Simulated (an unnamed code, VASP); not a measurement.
**Cross-check of TiZn (Ti-Zn-Zn-Ti stack, (111) layers) between VASP and the unnamed code**

Wanted: the spread between two codes on one cell, functional and k mesh. The cell is taken from a series of runs on this material, whose earlier steps may have relaxed, scaled, displaced or heated it; both programs get it as it stands.

Main program and level: unnamed code; plane waves, with VASP 6.6.1 beside it; PBEsol.

## (1) The starting structure

The cell holds 4 atoms: 2 Ti and 2 Zn. Cell: a = 2.691 Å, b = 2.691 Å, c = 37.399 Å, α = 90.0°, β = 90.0°, γ = 120.0°. It derives from TiZn. Vacuum lies along c.

## (2) the unnamed code: zone-centre phonons, PBEsol

The unnamed code runs on its PAW soft_1 files.

Second derivatives magnify differences that forces hide, and they need a tight electronic threshold.

input.yaml

```yaml
crystal:
  lattice:
    - [2.6910540152, 0.0, 0.0]
    - [-1.3455270076, 2.3305211401, 0.0]
    - [0.0, 0.0, 37.3993599287]
  atoms:
    - { symbol: Ti, position: [0.0, 0.0, 0.1459521761] }
    - { symbol: Zn, position: [0.3333333333, 0.6666666667, 0.2080364896] }
    - { symbol: Zn, position: [0.6666666667, 0.3333333333, 0.2678989284] }
    - { symbol: Ti, position: [0.0, 0.0, 0.3299832419] }
  periodic: [true, true, false]
kpoints:
  mp_grid: { grid: [8, 8, 1] }
hamiltonian:
  xc: pbesol
  pseudopotentials: { kind: paw, paw: { folder: soft_1 }, xc_functional: pbe }
scf:
  occupations: { method: methfessel_paxton, width: 0.2 }
output:
  eigenvalues: true
phonons:
  method: dfpt
  qmesh: [2, 2, 1]
  temperatures: { t_max: 1000, t_step: 50 }
  qpath:
    path:
      - [0.0, 0.0, 0.0]
      - [0.5, 0.0, 0.0]
      - [0.33333333, 0.33333333, 0.0]
      - [0.0, 0.0, 0.0]
    npoints: 10
```

Launch:

```console
dft run input.yaml --threads 4 --pin off --max-ram 12288MiB --backend cpu --events-out ev --progress --plain --runs-dir out
```

Numbers of over 12 decimals in the logs are rounded to 6 here.

The program printed:

```text
Warning: crystal.symmetry: narrowed to the stabiliser of the run's FFT grids — unitary ops 12 → 6. A phonons.method: dfpt run fills in the rows of the dynamical matrix that it does not solve by its symmetry operations, which is exact only for operations that map its FFT grids onto themselves: filled in by any other, the frequencies could depend on the order in which like atoms are typed, or, by more than the grids' own error, on where the crystal sits among the grids' points. Excluded: 6 operations. The run can therefore solve more perturbations, solve them on more k-points, or both, and cost more. [rest of the remark cut]
Engine: dft, aarch64-unknown-linux-gnu
Pseudopotentials: kind: paw
Pseudopotential: Ti, paw, valence charge 12, recommended cutoff 420 eV (normal), soft_1/Ti.paw
Pseudopotential: Zn, paw, valence charge 12, recommended cutoff 420 eV (normal), soft_1/Zn.paw
Functional definition: PBEsol
  exchange = pbesol_x
  correlation = pbesol_c
Crystal: 4 atoms, lattice volume = 234.552 Å³
Basis set: ecut = 420 eV, 4631 PW (Γ), exchange–correlation on 36×36×500 points (8 copies of the dense FFT grid, shifted against one another)
Bands: 29, of which v1, the nominal top of the filled ones, is band 24 counted from 1 (23 counted from 0)
Symmetry: 12 space group operations
k-points: 10 of 64 (irreducible under 6 space group operations, time reversal used)
Non-local potential: Ti, projectors of the file, l = 0: 3, l = 1: 2, l = 2: 3, l = 3: 1
Non-local potential: Zn, projectors of the file, l = 0: 2, l = 1: 2, l = 2: 3, l = 3: 1
PAW form: soft (Blöchl's): semilocal exchange-correlation on the pseudo side does not see the compensation charge
PAW frozen core: Ti, regenerated for the run's functional, and the local potential with it (the file was generated under x = pbe(κ = 0.804, μ = 0.219515), c = pbe(β = 0.066725))
PAW frozen core: Zn, regenerated for the run's functional, and the local potential with it (the file was generated under x = pbe(κ = 0.804, μ = 0.219515), c = pbe(β = 0.066725))
PAW one-centre angular grid: Ti, 590 points (default); XC on 64 Gauss nodes
PAW one-centre angular grid: Zn, 590 points (default); XC on 64 Gauss nodes
Initial density: superposition of atomic densities (neutral atoms: chi_scale 0, normalization atom)
Initial wavefunctions: pseudopotential atomic-orbital guess
Functional: x = pbesol(κ = 0.804, μ = 0.123457), c = pbesol(β = 0.046)
SCF iter   1: F=—  HF=-11511.603710 eV  |F-HF|=—  |Δ(HF+E_count)|=         —  Δρ=6.11e-2  dr2=3.18e1  ethr=3.10e-3  ⟨swp⟩=17.9  Hψ=5473  notcnv=0
automatic band count: the SCF goes on with 34 bands, as 29 were too few: they end inside the smearing window of the response
preconditioner: auto → LDOS  [metal: Δε(μ)=0.052 eV  Ē_g=6.142 eV  σ=0.200 eV  W_gap=0.21  n_scr=24 (ndim 8)  ℏωp=13.7 eV  f_vac=0.684  D(μ)=4.19/eV (n_scr^D=20)  β→1.0]
SCF iter   2: F=—  HF=-11509.555079 eV  |F-HF|=—  |Δ(HF+E_count)|=    2.05e0  S|Δr|=    0.00e0  Δρ=5.72e-2  dr2=6.22e0  ethr=3.10e-3  ⟨swp⟩=4.5  Hψ=1041  notcnv=0  defer=17
SCF iter   3: F=—  HF=-11507.877612 eV  |F-HF|=—  |Δ(HF+E_count)|=    1.68e0  S|Δr|=    0.00e0  Δρ=1.89e-2  dr2=4.58e-1  ethr=3.10e-3  ⟨swp⟩=3.4  Hψ=883  notcnv=0  defer=17
SCF iter   4: F=—  HF=-11507.703027 eV  |F-HF|=—  |Δ(HF+E_count)|=   1.75e-1  S|Δr|=    0.00e0  Δρ=4.70e-3  dr2=3.47e-2  ethr=9.53e-4  ⟨swp⟩=2.7  Hψ=692  notcnv=0  defer=17
SCF iter   5: F=—  HF=-11507.698869 eV  |F-HF|=—  |Δ(HF+E_count)|=   4.16e-3  S|Δr|=    0.00e0  Δρ=1.58e-3  dr2=4.38e-3  ethr=7.24e-5  ⟨swp⟩=3.2  Hψ=709  notcnv=0  defer=17
SCF iter   6: F=—  HF=-11507.700713 eV  |F-HF|=—  |Δ(HF+E_count)|=   1.84e-3  S|Δr|=    0.00e0  Δρ=5.93e-4  dr2=7.78e-4  ethr=9.13e-6  ⟨swp⟩=3.2  Hψ=621  notcnv=0  defer=17
SCF iter   7: F=—  HF=-11507.701042 eV  |F-HF|=—  |Δ(HF+E_count)|=   3.30e-4  S|Δr|=    0.00e0  Δρ=1.93e-4  dr2=5.63e-5  ethr=1.62e-6  ⟨swp⟩=2.7  Hψ=603  notcnv=0  defer=17
SCF iter   8: F=—  HF=-11507.701181 eV  |F-HF|=—  |Δ(HF+E_count)|=   1.39e-4  S|Δr|=    0.00e0  Δρ=7.24e-5  dr2=9.87e-6  ethr=1.17e-7  ⟨swp⟩=3.4  Hψ=714  notcnv=0  defer=17
SCF iter   9: F=—  HF=-11507.701186 eV  |F-HF|=—  |Δ(HF+E_count)|=   5.18e-6  S|Δr|=    0.00e0  Δρ=2.02e-5  dr2=5.75e-7  ethr=2.06e-8  ⟨swp⟩=3.3  Hψ=690  notcnv=0  defer=17
SCF iter  10: F=—  HF=-11507.701174 eV  |F-HF|=—  |Δ(HF+E_count)|=   1.23e-5  S|Δr|=    0.00e0  Δρ=5.59e-6  dr2=2.07e-7  ethr=1.20e-9  ⟨swp⟩=3.4  Hψ=622  notcnv=0  defer=17
SCF iter  11: F=—  HF=-11507.701174 eV  |F-HF|=—  |Δ(HF+E_count)|=   3.48e-7  S|Δr|=    0.00e0  Δρ=3.14e-6  dr2=5.34e-8  ethr=4.31e-10  ⟨swp⟩=2.0  Hψ=403  notcnv=0  defer=17
SCF iter  12: F=—  HF=-11507.701175 eV  |F-HF|=—  |Δ(HF+E_count)|=   1.03e-7  S|Δr|=    0.00e0  Δρ=2.39e-6  dr2=1.23e-8  ethr=1.11e-10  ⟨swp⟩=2.8  Hψ=541  notcnv=0  defer=17
SCF iter  13: F=—  HF=-11507.701175 eV  |F-HF|=—  |Δ(HF+E_count)|=   2.96e-9  S|Δr|=    0.00e0  Δρ=1.40e-6  dr2=2.89e-9  ethr=2.56e-11  ⟨swp⟩=3.2  Hψ=686  notcnv=0  defer=17
SCF iter  14: F=—  HF=-11507.701175 eV  |F-HF|=—  |Δ(HF+E_count)|=   2.97e-9  S|Δr|=    0.00e0  Δρ=3.32e-7  dr2=3.14e-10  ethr=6.01e-12  ⟨swp⟩=3.3  Hψ=675  notcnv=0  defer=17
SCF iter  15: F=—  HF=-11507.701175 eV  |F-HF|=—  |Δ(HF+E_count)|=   1.46e-9  S|Δr|=    0.00e0  Δρ=1.16e-7  dr2=2.46e-11  ethr=1.00e-12  ⟨swp⟩=2.6  Hψ=513  notcnv=0  defer=17
SCF iter  16: F=-11507.701175 eV  HF=-11507.701175 eV  |F-HF|=7.09e-11  |Δ(HF+E_count)|=  1.13e-10  S|Δr|=    0.00e0  Δρ=3.95e-8  dr2=4.23e-12  ethr=1.00e-12  ⟨swp⟩=23.3  Hψ=2953  notcnv=0
SCF 1 converged in 16 iterations: F = -11507.701175 eV  dr2 = 4.23e-12
  greatest PAW one-centre occupation: 0.999 electrons in one spin orbital (limit 2), on the Ti atom at site 3 (counted from 0), in its partial waves of l = 0
phonons: the bands overlap, so this run is a metal and interpolates without the dipole-dipole term. If the crystal is really an insulator or semiconductor, its LO-TO splitting is missing
NSCF: frozen V_eff on 10 k-points
WARN: eigensolver did not converge (k=3): 1 band(s) unlocked after 2 eigensolves, warm-restarted (20 sweeps on the last) at ethr=1.29e-12 eV (storage-precision floor; scheduled 1.00e-12 eV) (lowest unlocked band 33, counted from 0; max residual 1.09e-5 eV among the unlocked bands, 1.09e-5 eV over every band; other slots of this pass that fall short are told together in one closing line; warning suppressed until the next SCF loop or pass starts)
NSCF: frozen V_eff on 21 k-points
DFPT response loops at q = (0, 0, 0) (fractional): preconditioner auto → none (partly filled bands, converged f_vac=0.696); β = 0.50; Broyden in place of MSR1
NSCF: frozen V_eff on 42 k-points
DFPT response loops at q = (0, -0.5, 0) (fractional): mixed as the last ones told, above
SCF converged after 16 iterations
Stability not checked: this state was not tested for a lower state beside it, because cold or Methfessel-Paxton smearing, or corrected tetrahedra, fill the levels in a way that the test cannot read (fill_not_monotonic; see scf.lower_state_search)
Free energy (F): -11507.701175 eV
Harris-Foulkes:  -11507.701175 eV  (|F-HF|=7.09e-11)
Internal energy: -11507.683505 eV  (E = F + TS)
E sigma→0 (E₀):  -11507.696757 eV
Entropy (-TS):   -0.017670 eV (-4.418 meV/atom)
Fermi energy:    -4.824711 eV
--- Per-component energies (eV) ---
  E_band       = -1026.529031
  E_kinetic    = 864.077457
  E_local      = -216583.774692  (includes V_loc(G=0)·N_el)
  E_nonlocal   = 1759.882439
  E_hartree    = 107254.459547
  E_xc         = -387.216171
  E_vxc        = -394.275406  (∫ρ·V_xc dr)
  E_paw        = -5751.167181  (= ΣΔE_a)
  E_vpaw       = -1181.357508  (= ΣTr[D̂ρ^β])
  E_aug_tail   = -0.000706  (compensation charges beyond the density's cutoff)
  E_ewald      = 101334.182322
  E_core_change = 1.873481  (= ΣΔE_core)
  E_smearing   = -0.017670  (= −TS)
  E_closure    = 0.000000  (closes the sum)
  Σ components = -11507.701175   (vs F -11507.701175, Δ=0.00e0)
--- Band table (eV; the first three rows and the last of 10) ---
  k-point 0: bands = [... 20 lower, -9.4714, -7.9217, -6.3778, -4.9968, -4.9631, -3.6861, -3.6861, -3.6856, ... 6 higher]
  k-point 1: bands = [... 20 lower, -8.8481, -7.4747, -6.0512, -4.8486, -4.8471, -4.0592, -4.0567, -3.2869, ... 6 higher]
  k-point 2: bands = [... 20 lower, -7.4218, -6.5555, -5.6936, -4.8560, -4.7956, -4.3014, -4.1251, -2.5495, ... 6 higher]
  k-point 9: bands = [... 20 lower, -5.9740, -5.7410, -5.1740, -4.5894, -4.3804, -4.3261, -4.1046, -3.7454, ... 6 higher]
--- Phonons (Γ-DFPT): 8 representative perturbations + reference (Σ response iterations 45) ---
  ASR residual: 6.362e-5 → 0.000e0 eV/Å²; symmetrization residual: 1.507e-5 eV/Å²
  The last average, over the group as it would stand without the narrowing to the FFT grids, took up to 4.387e-6 eV/Å² of the zone centre's force constants
  ASR residual per site (eV/Å²): 1.31e-5 6.36e-5 5.83e-5 8.27e-6
  Γ frequencies (cm⁻¹): 0.00 0.00 0.00 47.41 47.41 96.58 96.58 99.27 110.10 110.10 192.97 213.05
--- Phonons (arbitrary-q DFPT): 2 irreducible q on the 2×2×1 mesh ---
  q = [0.0000, 0.0000, 0.0000] (star 1, of the zone-centre solve; hermiticity 5.21e-6, symmetrization 9.94e-13, taken by the last average 7.59e-7): -0.00 -0.00 0.00 47.41 47.41 96.58 96.58 99.27 110.10 110.10 192.97 213.05
  q = [0.0000, -0.5000, 0.0000] (star 3, 12 solved perturbations on 21 of 64 k-point pairs; hermiticity 3.12e-6, symmetrization 3.01e-9, taken by the last average 8.53e-7): -267.03 -253.11 -47.06 -18.93 84.33 99.61 133.88 145.52 151.65 157.82 190.36 199.18
  sum rule: each row above includes the acoustic sum rule's correction from the zone centre's row sums; it moved no ω² by more than (0.51 cm⁻¹)²
  mesh force constants: q→R imaginary residual 1.62e-17; ASR residual 6.362e-5 → 0.000e0 eV/Å²; symmetrization residual 5.329e-15 eV/Å²
  interpolated dispersion: 31 rows × 12 modes
  density of states and harmonic sums: on the 26×26×1 q-mesh, interpolated from the force constants of a 2×2×1 supercell (no non-analytic term)
  largest difference from the sums on the solved wave vectors: F 7.89e-2 eV, S 7.82e-5 and C_V 2.36e-5 eV/K
  zero-point energy: 0.065652 eV/cell   skipped modes (ω ≤ 0): 260, of them read as no rigid motion or as one in doubt: 257 (3.772e0 modes/cell left out, lowest -267.03 cm⁻¹)   left out of the sums: 3.15e-1 of the cell's modes: C_V's classical limit lies that fraction below 3 k_B per atom; for a crystal, a wire or a layer, F and S can be off by more, and a phonons.interpolated_qmesh denser along its periods is the remedy for the sampling
```

Wall time 3.2 min (4 threads of Arm Neoverse N1, shared host); peak memory 1.1 GiB.

[end of part 1 of 3]

[Lines on the potential files, build, host, timing and source positions are cut from VASP's logs without a mark.]

[Logs are printed without paths, hosts, clocks, repeated set-up lines and the standing remarks that a program may print on its own settings, such as how far it seeks lower states.]

[Hosts, paths, dates, database ids (printed as entryN), source tags and the programs' standing remarks are cut or masked in the printed files.]

[VASP runs that did not converge can be left out without a line of their own.]
